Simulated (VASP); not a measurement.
# B32N31 (a cell with a defect) in VASP: a series of runs, part 2 of 2

VASP 6.6.1.

## Step 3: Single point, PBEsol, collinear spin

INCAR

```
SYSTEM = B32N31
PREC     = Accurate       ! precision mode
ENCUT    = 520            ! plane-wave cutoff, eV
EDIFF    = 1E-7           ! SCF threshold, eV
ISMEAR   = -1             ! smearing method
SIGMA    = 0.05           ! smearing width, eV
LREAL    = Auto         
LASPH    = .True.         ! aspherical terms in the spheres
NELM     = 150            ! most SCF steps
ALGO     = Normal         ! electronic algorithm
ISIF     = 2              ! what is computed and relaxed
LWAVE    = .False.        ! write WAVECAR
LCHARG   = .True.         ! write CHGCAR
ISPIN    = 2              ! spin polarisation
MAGMOM   = 0 0 0 0 0 0 0 0.25 0 0 0 0 0 0 0 0.25 0 0 0 0 0 0 0 0.25 0 0 0 0 0 0 0 0.25 0 0 0 0 0 0 0 0 0 0 0 0 0 0 0 0 0 0 0 0 0 0 0 0 0 0 0 0 0 0 0 ! initial moments
LORBIT   = 11             ! projections on sites
GGA      = PS             ! functional
LELF     = .True.         ! ELF
LVHAR    = .True.       
NBANDS   = 166            ! bands
NELECT   = 249.0        
ISYM     = 0
```

KPOINTS

```
Automatic mesh
0
Gamma
  1 1 1
  0.25 0.25 0.25
```

POSCAR

```
B32N31
1.0
    7.2115910000      0.0000000000      0.0000000000
    0.0000000000      7.2115910000      0.0000000000
    0.0000000000      0.0000000000      7.2115910000
B N
32 31
Direct
    0.0001430000      0.0003320000      0.9995520000
    0.0018560000      0.0020360000      0.4977700000
    0.0018610000      0.4985440000      0.0012600000
    0.0008290000      0.5010100000      0.5002220000
    0.4983730000      0.0020580000      0.0012660000
    0.5008320000      0.0009890000      0.5002100000
    0.5008490000      0.5009850000      0.0002060000
    0.4813850000      0.4814980000      0.4807280000
    0.2499150000      0.2501150000      0.9994170000
    0.2479440000      0.2481140000      0.4973320000
    0.2482620000      0.7522360000      0.0013560000
    0.2493010000      0.7494580000      0.5002480000
    0.7520750000      0.2485060000      0.0013010000
    0.7492850000      0.2494390000      0.5002820000
    0.7494340000      0.7495720000      0.0002860000
    0.7680510000      0.7681680000      0.4816140000
    0.2499060000      0.0002060000      0.2493320000
    0.2482680000      0.0021250000      0.7514830000
    0.2479590000      0.4981020000      0.2473280000
    0.2492750000      0.5010430000      0.7486650000
    0.7520660000      0.0020930000      0.2477160000
    0.7494450000      0.0010660000      0.7487990000
    0.7492680000      0.5010340000      0.2486700000
    0.7680310000      0.4824120000      0.7673680000
    0.0000340000      0.2501010000      0.2493090000
    0.0019120000      0.2484930000      0.7514480000
    0.0019220000      0.7522210000      0.2477100000
    0.0008760000      0.7495540000      0.7487790000
    0.4979490000      0.2480990000      0.2473230000
    0.5009000000      0.2494430000      0.7486560000
    0.5008790000      0.7494430000      0.2486620000
    0.4820920000      0.7683580000      0.7675790000
    0.1253310000      0.1255380000      0.1247720000
    0.1254030000      0.1255770000      0.6246260000
    0.1253900000      0.6254070000      0.1247930000
    0.1253260000      0.6255380000      0.6247810000
    0.6252270000      0.1255990000      0.1248130000
    0.6253980000      0.1255180000      0.6247820000
    0.6253870000      0.6255400000      0.1247320000
    0.3754850000      0.3756840000      0.1242060000
    0.3770370000      0.3771620000      0.6246090000
    0.3756180000      0.8752920000      0.1253410000
    0.3768410000      0.8739630000      0.6245040000
    0.8751270000      0.3758210000      0.1253230000
    0.8738520000      0.3769780000      0.6245660000
    0.8752000000      0.8753730000      0.1242520000
    0.8739800000      0.8741230000      0.6248730000
    0.3754890000      0.1249630000      0.3748970000
    0.3756180000      0.1261140000      0.8745240000
    0.3770080000      0.6253820000      0.3763960000
    0.3768230000      0.6253000000      0.8732170000
    0.8751170000      0.1261100000      0.3750510000
    0.8751990000      0.1250410000      0.8745890000
    0.8738680000      0.6253210000      0.3762020000
    0.8739740000      0.6256250000      0.8733150000
    0.1247760000      0.3756950000      0.3749140000
    0.1259240000      0.3758150000      0.8745290000
    0.1259370000      0.8753010000      0.3750420000
    0.1248380000      0.8753780000      0.8745960000
    0.6251610000      0.3771530000      0.3763690000
    0.6252180000      0.3769750000      0.8732280000
    0.6251840000      0.8739900000      0.3762090000
    0.6255190000      0.8741650000      0.8733720000
```

Potentials or basis: VASP PAW PBE potentials, release 64 (B, N).

Started as:

```bash
cat potpaw_PBE.64/B/POTCAR potpaw_PBE.64/N/POTCAR > POTCAR
mpirun -np 1 vasp_std > vasp.out
```

Run time: 28 min. Hardware: 1 thread of Intel Xeon Platinum 8175M at 2.50GHz (Skylake/Cascade Lake), shared host; peak memory 0.7 GiB.

Results (log left out):

* Free energy: -589.7009 eV
* Largest force: 0.145 eV/Å
* Net moment: 1.00 μB per cell
* Site moments: B +0.00, +0.07 (each value once); N +0.00, +0.01, -0.00 (each value once) μB
* Valence electrons inside the program's atomic spheres: B 2.03, 2.02, 2.05 (each value once); N 3.96, 3.97 (each value once)

Forces in eV/Å, atoms in the order of the input:
```
B    0.059  0.060  0.059
B    0.069  0.066  0.016
B    0.066  0.017  0.065
B    0.058  0.040  0.044
B    0.016  0.067  0.071
B    0.047  0.057  0.045
B    0.043  0.044  0.058
B    0.059  0.074  0.072
B    0.063  0.063  0.066
B    0.082  0.082  0.054
B    0.049  0.023  0.055
B    0.057  0.027  0.041
B    0.022  0.040  0.064
B    0.032  0.066  0.033
B    0.038  0.039  0.053
B    0.044  0.049  0.067
B    0.065  0.063  0.062
B    0.049  0.057  0.017
B    0.076  0.057  0.086
B    0.065  0.035  0.034
B    0.023  0.063  0.043
B    0.037  0.054  0.040
B    0.037  0.036  0.063
B    0.044  0.065  0.050
B    0.059  0.066  0.069
B    0.064  0.044  0.025
B    0.063  0.026  0.044
B    0.058  0.045  0.045
B    0.047  0.084  0.084
B    0.035  0.064  0.040
B    0.036  0.035  0.065
B    0.077  0.032  0.033
N   -0.056 -0.063 -0.066
N   -0.068 -0.066  0.005
N   -0.065  0.001 -0.064
N   -0.054 -0.048 -0.056
N    0.006 -0.072 -0.071
N   -0.055 -0.068 -0.054
N   -0.052 -0.050 -0.064
N   -0.049 -0.058 -0.089
N   -0.100 -0.092  0.037
N   -0.059 -0.054 -0.064
N   -0.035 -0.040 -0.014
N   -0.056 -0.065 -0.060
N   -0.056 -0.028 -0.039
N   -0.054 -0.055 -0.055
N   -0.082 -0.078 -0.044
N   -0.051 -0.082 -0.055
N   -0.057 -0.061 -0.058
N   -0.093  0.036 -0.096
N   -0.032 -0.019 -0.047
N   -0.054 -0.062 -0.067
N   -0.052 -0.058 -0.053
N   -0.061 -0.031 -0.029
N   -0.082 -0.035 -0.071
N   -0.074 -0.059 -0.059
N   -0.058 -0.063 -0.059
N   -0.063 -0.058 -0.064
N   -0.054 -0.057 -0.054
N    0.056 -0.097 -0.092
N   -0.042 -0.027 -0.055
N   -0.033 -0.052 -0.030
N   -0.054 -0.081 -0.078
```

Levels at points of the mesh, in eV from the Fermi level:
Spin up:
| k point | band 123 | band 124 | band 125 | band 126 | band 127 | band 128 |
| --- | --- | --- | --- | --- | --- | --- |
| (0.25, 0.25, 0.25) | -1.54 | -1.54 | -0.37 | 3.03 | 3.42 | 3.42 |
Spin down:
```
           k point  band 120  band 121  band 122  band 123  band 124  band 125  band 126  band 127  band 128  band 129
(0.25, 0.25, 0.25)     -2.27     -2.27     -2.15     -1.52     -1.52      0.37      3.45      3.92      3.92      4.78
```

Caveat: the k points lie up to 0.87 Å⁻¹ apart; the cell carries a net charge on a neutralising background, which shifts energy and pressure; the cell is charged against a uniform background, so pressure and absolute levels hang on convention; the PAW data sets were made with another functional, which shifts forces and pressure a little.

## Step 4: Single point, PBEsol, collinear spin

INCAR

```
PREC     = Accurate       # precision mode
ENCUT    = 520            # plane-wave cutoff, eV
EDIFF    = 1E-6           # SCF threshold, eV
ISMEAR   = -1             # smearing method
SIGMA    = 0.05           # smearing width, eV
LREAL    = Auto         
LASPH    = T              # aspherical terms in the spheres
NELM     = 150            # most SCF steps
ALGO     = Normal         # electronic algorithm
ISIF     = 2              # what is computed and relaxed
LWAVE    = F              # write WAVECAR
LCHARG   = F              # write CHGCAR
ISPIN    = 2              # spin polarisation
MAGMOM   = 0 0 0 0 0 0 0 0.75 0 0 0 0 0 0 0 0.75 0 0 0 0 0 0 0 0.75 0 0 0 0 0 0 0 0.75 0 0 0 0 0 0 0 0 0 0 0 0 0 0 0 0 0 0 0 0 0 0 0 0 0 0 0 0 0 0 0 # initial moments
LORBIT   = 11             # projections on sites
GGA      = PS             # functional
NBANDS   = 166            # bands
ISYM     = 0
```

KPOINTS is that of step 3.

POSCAR

```
B32N31
1.0
    7.2115910000      0.0000000000      0.0000000000
    0.0000000000      7.2115910000      0.0000000000
    0.0000000000      0.0000000000      7.2115910000
B N
32 31
Direct
    0.0005300000      0.0007410000      0.9999640000
    0.0002690000      0.0004370000      0.4999350000
    0.0002730000      0.5007100000      0.9996650000
    0.9994770000      0.5007430000      0.4999610000
    0.5005840000      0.0003750000      0.9995980000
    0.5005670000      0.9996750000      0.4999260000
    0.5005670000      0.5007110000      0.9988970000
    0.4888620000      0.4893770000      0.4885800000
    0.2502820000      0.2504620000      0.9989400000
    0.2491040000      0.2492440000      0.4989280000
    0.2512590000      0.7506840000      0.9990680000
    0.2514210000      0.7485220000      0.4989310000
    0.7505680000      0.2513860000      0.9990890000
    0.7482800000      0.2517340000      0.4990140000
    0.7506550000      0.7508120000      0.0007380000
    0.7529780000      0.7530600000      0.5048090000
    0.2502830000      0.9997180000      0.2496820000
    0.2512540000      0.9998470000      0.7499090000
    0.2491050000      0.4997090000      0.2484630000
    0.2514230000      0.4997140000      0.7477470000
    0.7505660000      0.9998670000      0.2506090000
    0.7506610000      0.0015100000      0.7500350000
    0.7482850000      0.4997920000      0.2509540000
    0.7530010000      0.5055750000      0.7523110000
    0.9995320000      0.2504600000      0.2496820000
    0.9996790000      0.2514070000      0.7499650000
    0.9996770000      0.7507350000      0.2506330000
    0.0013530000      0.7508040000      0.7500200000
    0.4995300000      0.2493230000      0.2485430000
    0.4996180000      0.2516680000      0.7477030000
    0.4996190000      0.7484840000      0.2508820000
    0.5052980000      0.7528820000      0.7521050000
    0.1254030000      0.1255840000      0.1248060000
    0.1246870000      0.1248170000      0.6243290000
    0.1246870000      0.6251050000      0.1240410000
    0.1258860000      0.6256950000      0.6249130000
    0.6249880000      0.1248270000      0.1240510000
    0.6254420000      0.1261240000      0.6249120000
    0.6254440000      0.6256940000      0.1253440000
    0.3751950000      0.3754020000      0.1234550000
    0.3727730000      0.3729890000      0.6232830000
    0.3760560000      0.8750190000      0.1248070000
    0.3796220000      0.8723440000      0.6240190000
    0.8748640000      0.3761890000      0.1248770000
    0.8722150000      0.3798100000      0.6241010000
    0.8755110000      0.8757430000      0.1258150000
    0.8762150000      0.8763400000      0.6261010000
    0.3751930000      0.1242350000      0.3746190000
    0.3760540000      0.1255870000      0.8742390000
    0.3727670000      0.6240590000      0.3722000000
    0.3796290000      0.6247980000      0.8715650000
    0.8748600000      0.1256530000      0.3754120000
    0.8755180000      0.1265870000      0.8749690000
    0.8722100000      0.6248720000      0.3790350000
    0.8762190000      0.6268740000      0.8755730000
    0.1240720000      0.3753810000      0.3746010000
    0.1254440000      0.3761760000      0.8742930000
    0.1254400000      0.8750680000      0.3753980000
    0.1264610000      0.8756950000      0.8749150000
    0.6237910000      0.3731510000      0.3723670000
    0.6247310000      0.3797560000      0.8716250000
    0.6247280000      0.8724010000      0.3789730000
    0.6267650000      0.8761540000      0.8753830000
```

Potentials or basis: VASP PAW PBE potentials, release 64 (B, N).

Started as:

```bash
cat potpaw_PBE.64/B/POTCAR potpaw_PBE.64/N/POTCAR > POTCAR
mpirun -np 1 vasp_std > vasp.out
```

OUTCAR:

```text
PREC = Accurate
   ENCUT = 520
   EDIFF = 1E-6
   ISMEAR = -1
   LREAL = Auto
   LASPH = T
   NELM = 150
   ISIF = 2
   ISPIN = 2
   LORBIT = 11
   GGA = PS
   ISYM = 0

 ion  position               nearest neighbor table
   1  0.001  0.001  1.000-  33 1.56  53 1.56  46 1.56  59 1.57
   2  0.000  0.000  0.500-  34 1.55  47 1.56  58 1.56  52 1.56
   3  0.000  0.501  1.000-  35 1.55  55 1.56  57 1.56  44 1.56
   4  0.999  0.501  0.500-  54 1.55  45 1.55  56 1.56  36 1.57
   5  0.501  0.000  1.000-  37 1.55  63 1.56  42 1.56  49 1.56
   6  0.501  1.000  0.500-  43 1.55  62 1.55  48 1.56  38 1.57
   7  0.501  0.501  0.999-  51 1.55  61 1.55  40 1.56  39 1.57
   8  0.489  0.489  0.489-  50 1.53  41 1.53  60 1.53
   9  0.250  0.250  0.999-  40 1.56  57 1.56  49 1.56  33 1.56
  10  0.249  0.249  0.499-  41 1.55  34 1.56  48 1.56  56 1.56
  11  0.251  0.751  0.999-  59 1.56  42 1.56  35 1.57  51 1.59
  12  0.251  0.749  0.499-  50 1.55  36 1.56  58 1.57  43 1.57
  13  0.751  0.251  0.999-  53 1.56  44 1.56  37 1.57  61 1.59
  14  0.748  0.252  0.499-  60 1.55  38 1.56  52 1.57  45 1.57
  15  0.751  0.751  0.001-  63 1.56  55 1.56  46 1.56  39 1.56
[... 1437 lines left out ...]

 VOLUME and BASIS-vectors are now :
 -----------------------------------------------------------------------------
  energy-cutoff  :      520.00
  volume of cell :      375.05
      direct lattice vectors                 reciprocal lattice vectors
     7.211591000  0.000000000  0.000000000     0.138665656  0.000000000  0.000000000
     0.000000000  7.211591000  0.000000000     0.000000000  0.138665656  0.000000000
     0.000000000  0.000000000  7.211591000     0.000000000  0.000000000  0.138665656

 POSITION                                       TOTAL-FORCE (eV/Angst)
 -----------------------------------------------------------------------------------
      0.00382      0.00534      7.21133         0.044482      0.029517      0.030258
      0.00194      0.00315      3.60533         0.051922      0.060690     -0.044390
      0.00197      3.61092      7.20918         0.051534     -0.044628      0.059558
      7.20782      3.61115      3.60551         0.008329      0.050015      0.053044
      3.61001      0.00270      7.20869        -0.046642      0.054184      0.053813
      3.60988      7.20925      3.60526         0.053676     -0.000595      0.054201
[... 55 lines left out ...]
      4.50528      6.29140      2.73300         0.038924      0.014540     -0.147952
      4.51997      6.31846      6.31290         0.097152     -0.068452     -0.070566
 -----------------------------------------------------------------------------------
    total drift:                               -0.000888     -0.000941     -0.002600

  FREE ENERGIE OF THE ION-ELECTRON SYSTEM (eV)
  ---------------------------------------------------
  free  energy   TOTEN  =      -570.4813828953 eV

  energy  without entropy=     -570.4660581170  energy(sigma->0) =     -570.47372051

 total charge

# of ion       s       p       d       tot
------------------------------------------
    1        0.676   1.363   0.000   2.039
    2        0.679   1.374   0.000   2.054
    3        0.679   1.374   0.000   2.054
    4        0.680   1.379   0.000   2.059
    5        0.679   1.373   0.000   2.052
    6        0.680   1.378   0.000   2.059
[... 55 lines left out ...]
   62        1.208   2.741   0.000   3.949
   63        1.210   2.764   0.000   3.974
--------------------------------------------------
tot         59.094 128.835   0.000 187.930

 magnetization (x)

# of ion       s       p       d       tot
------------------------------------------
    1        0.000   0.000   0.000   0.000
    2        0.001   0.004   0.000   0.006
    3        0.001   0.004   0.000   0.006
    4        0.001   0.002   0.000   0.003
    5        0.001   0.004   0.000   0.005
    6        0.001   0.002   0.000   0.003
[... 55 lines left out ...]
   62        0.000   0.001   0.000   0.001
   63        0.002   0.006   0.000   0.008
--------------------------------------------------
tot          0.120   0.425   0.000   0.545
```

stdout:

```text
POSCAR found type information on POSCAR B N
 POSCAR found :  2 types and      63 ions
 scaLAPACK will be used
 -----------------------------------------------------------------------------
|                                                                             |
|                                                                             |
|     You enforced a specific xc type in the INCAR file but a different       |
|     I HOPE YOU KNOW WHAT YOU ARE DOING!                                     |
|                                                                             |
 -----------------------------------------------------------------------------

 LDA part: xc-table for (Slater+PW92), standard interpolation
 POSCAR, INCAR and KPOINTS ok, starting setup
 FFT: planning ... GRIDC
 FFT: planning ... GRID_SOFT
 FFT: planning ... GRID
 WAVECAR not read
 entering main loop
```

It took 34 min on 1 thread of Intel Xeon 8259CL, shared host; peak memory 0.71 GiB.

Results:

| Quantity | Value |
| --- | --- |
| Free energy | -570.4814 eV |
| Pressure | -0.4 GPa |
| Largest force | 0.172 eV/Å |
| Band gap on the k mesh | 0.29 eV |
| Net moment | 0.99 μB per cell |
| Site moments | B +0.00, +0.01, +0.29, +0.04 (each value once); N +0.00, -0.00, +0.01 (each value once) μB |
| Valence electrons inside the program's atomic spheres | B 2.04, 2.05, 2.06, 2.02, 1.92 (each value once); N 3.97, 3.96, 3.98, 3.95 (each value once) |

Forces in eV/Å, atoms in the order of the input:
```
B    0.044  0.030  0.030
B    0.052  0.061 -0.044
B    0.052 -0.045  0.060
B    0.008  0.050  0.053
B   -0.047  0.054  0.054
B    0.054 -0.001  0.054
B    0.055  0.052 -0.001
B    0.045  0.049  0.048
B    0.043  0.031  0.034
B   -0.053 -0.044 -0.007
B    0.071 -0.044 -0.013
B    0.041  0.111  0.124
B   -0.052  0.077 -0.008
B    0.118  0.025  0.120
B    0.052  0.045  0.035
B   -0.032 -0.031 -0.108
B    0.041  0.034  0.030
B    0.073 -0.013 -0.045
B   -0.053 -0.008 -0.044
B    0.040  0.124  0.110
B   -0.051 -0.008  0.078
B    0.049  0.036  0.045
B    0.117  0.120  0.025
B   -0.032 -0.107 -0.031
B    0.036  0.041  0.040
B   -0.009  0.066 -0.052
B   -0.011 -0.050  0.067
B    0.041  0.057  0.059
B   -0.012 -0.053 -0.053
B    0.111  0.033  0.122
B    0.111  0.122  0.034
B   -0.107 -0.039 -0.040
N   -0.038 -0.040 -0.039
N   -0.018 -0.009  0.075
N   -0.018  0.076 -0.009
N   -0.033 -0.073 -0.071
N    0.061 -0.010 -0.010
N   -0.047 -0.045 -0.071
N   -0.048 -0.073 -0.044
N   -0.045 -0.058 -0.017
N    0.069  0.072 -0.005
N   -0.055 -0.052 -0.025
N   -0.163  0.019  0.044
N   -0.060 -0.047 -0.030
N    0.019 -0.165  0.041
N   -0.033 -0.048 -0.032
N   -0.089 -0.076  0.106
N   -0.044 -0.016 -0.057
N   -0.053 -0.025 -0.051
N    0.069 -0.003  0.071
N   -0.164  0.044  0.020
N   -0.059 -0.031 -0.047
N   -0.035 -0.031 -0.049
N    0.019  0.041 -0.165
N   -0.087  0.108 -0.076
N   -0.020 -0.050 -0.049
N   -0.034 -0.053 -0.058
N   -0.034 -0.058 -0.054
N   -0.036 -0.037 -0.036
N    0.003  0.066  0.066
N    0.039 -0.149  0.015
N    0.039  0.015 -0.148
N    0.097 -0.068 -0.071
```

Caveat: the k points lie up to 0.87 Å⁻¹ apart; the PAW data sets were made with another functional, which shifts forces and pressure a little.
